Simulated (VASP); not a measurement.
A 63-atom supercell of BN (zinc blende) holds B vacancy in charge state +1. It is relaxed twice at fixed cell: once without spin polarisation (moment 0, both spins filled alike, with partly filled levels), and once spin-polarised with the total moment held at 2 μB. A spin-polarised state of zero total moment was not tried. The numbers are results of PBE GGA, VASP's PBE PAW potentials (set 64) (plane waves; VASP), not measurements. Numerical set-up: PREC = Normal, LREAL = Auto, ISYM = 0, NELECT = 252.0, EDIFF = 1E-5, 400 eV cut-off, 1×1×1 Γ-centred mesh, Gaussian smearing of 0.050 eV, potentials B N.

The cell is charged, with a uniform compensating background. The supercell is sampled at Γ alone, which is coarse: total energies, pressure and levels can be off, energies of defects by several tenths of an eV.

Which spin state lies lower, and by how much?

The state with 2 μB lies lower than the unpolarised one, by 0.39 eV. Part of this is the exchange energy that a run without spin polarisation leaves out, so it is not the gap to a true open-shell singlet.

The cell is a supercell with a defect, built from BN (zinc blende).
